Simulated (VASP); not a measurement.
Method: PBEsol GGA, VASP's PBE PAW potentials (set 64) (plane waves; VASP).

A VASP calculation is set up with these files.

### POSCAR
```
Mg2Ge
1.0
  0.0000000000   2.8739498910   2.8739498910
  2.8739498910   0.0000000000   2.8739498910
  2.8739498910   2.8739498910   0.0000000000
Mg Ge
2 1
direct
  0.2500000000   0.2500000000   0.2500000000
  0.7500000000   0.7500000000   0.7500000000
  0.0000000000   0.0000000000   1.0000000000
```

### INCAR
```
SYSTEM = Mg2Ge
PREC = Accurate; ENCUT = 500; LREAL = .False.
LASPH = .True.
EDIFF = 1E-6; NELM = 100; ALGO = Normal
LMAXMIX = 4
ISMEAR = 1; SIGMA = 0.1
GGA = PS
IBRION = 2; NSW = 40; ISIF = 3
EDIFFG = -0.02; PSTRESS = 300
LWAVE = .False.; LCHARG = .False.
```

File KPOINTS:
```
Automatic mesh
0
Gamma
 9 9 9
```

POTCAR, in this order: Mg Ge_d (PBE.64 set). Program: vasp_std.

Output

File OSZICAR:
```
       N       E                     dE             d eps       ncg     rms          rms(c)
DAV:   1     0.834041925662E+02    0.83404E+02   -0.89852E+03   955   0.258E+03
DAV:   2     0.813007207526E+00   -0.82591E+02   -0.79254E+02   960   0.439E+02
DAV:   3    -0.838523559056E+01   -0.91982E+01   -0.91430E+01  1105   0.981E+01
DAV:   4    -0.860764118570E+01   -0.22241E+00   -0.22226E+00  1070   0.164E+01
DAV:   5    -0.861208947392E+01   -0.44483E-02   -0.44482E-02  1154   0.250E+00    0.406E+00
DAV:   6    -0.815341648576E+01    0.45867E+00   -0.47568E-01  1095   0.388E+00    0.220E+00
DAV:   7    -0.802422924016E+01    0.12919E+00   -0.31760E-01  1110   0.417E+00    0.464E-01
DAV:   8    -0.802205357697E+01    0.21757E-02   -0.15115E-02  1115   0.206E+00    0.130E-01
DAV:   9    -0.802176624062E+01    0.28734E-03   -0.10169E-03  1125   0.574E-01    0.408E-02
DAV:  10    -0.802173700614E+01    0.29234E-04   -0.82741E-05  1040   0.106E-01    0.759E-03
DAV:  11    -0.802173711955E+01   -0.11342E-06   -0.12007E-05  1160   0.473E-02    0.450E-03
DAV:  12    -0.802173639190E+01    0.72766E-06   -0.29213E-06  1055   0.157E-02
   1 F= 0.86778221E+00 E0= 0.86781939E+00  d E =0.867782E+00
```

File OUTCAR:
```
------------------------ aborting loop because EDIFF is reached ----------------------------------------
  FORCE on cell =-STRESS in cart. coord.  units (eV):
  Direction    XX          YY          ZZ          XY          YZ          ZX
  --------------------------------------------------------------------------------------
  Total        8.8835159      8.8835159      8.8835159      0.0000000      0.0000000     -0.0000000
  in kB      299.7974221    299.7974221    299.7974221      0.0000000      0.0000000     -0.0000000
  external PRESSURE =      -0.2025779 kB  Pullay stress =     300.0000000 kB
  volume of cell :       47.48
      direct lattice vectors                 reciprocal lattice vectors
     0.000000000  2.873949891  2.873949891    -0.173976589  0.173976589  0.173976589
     2.873949891  0.000000000  2.873949891     0.173976589 -0.173976589  0.173976589
     2.873949891  2.873949891  0.000000000     0.173976589  0.173976589 -0.173976589
  FREE ENERGIE OF THE ION-ELECTRON SYSTEM (eV)
  ---------------------------------------------------
  free  energy   TOTEN  =        -8.0217363919 eV

  energy  without entropy=       -8.0216248523  energy(sigma->0) =       -8.02169921
  enthalpy is  TOTEN    =         0.8677822096 eV   P V=        8.8895186015

 reached required accuracy - stopping structural energy minimisation
```
(Selected blocks of OUTCAR.)

The compound is Mg2Ge in the antifluorite structure. It was relaxed first under an external pressure of 30 GPa.
